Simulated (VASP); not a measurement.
A cell of SrO (rock salt) near equilibrium:

```
SrO
1.0
    0.00000     2.56698     2.56698
    2.56698     0.00000     2.56698
    2.56698     2.56698     0.00000
Sr O
1 1
Direct
  0.00000   0.00000   0.00000
  0.50000   0.50000   0.50000
```

Level of theory: PBEsol GGA, VASP's PBE PAW potentials (set 64) (plane waves; VASP).

| run | ΔE (meV/atom) | σxx | σyy | σzz | largest shear component, with its sign (GPa) | gap (eV) |
|---|---|---|---|---|---|---|
| as it is | 0.0 | -0.08 | -0.08 | -0.08 | 0.00 | 3.15 |
| after one change | 0.5 | -1.21 | -1.21 | -0.56 | 0.00 | 3.14 |
Stress is in GPa, positive when the cell is compressed; gaps are those on the k-mesh, and 0.00 means metallic.

Problem. Name the change that produced these shifts.
A) biaxial strain of +0.5 % in the xy plane
B) shear strain γ_xz = +1.0 %
C) shear strain γ_xz = -4.0 %
D) isotropic strain of -3.0 %

Solution. A, biaxial strain of +0.5 % in the xy plane

The compound is SrO in the rock salt structure.
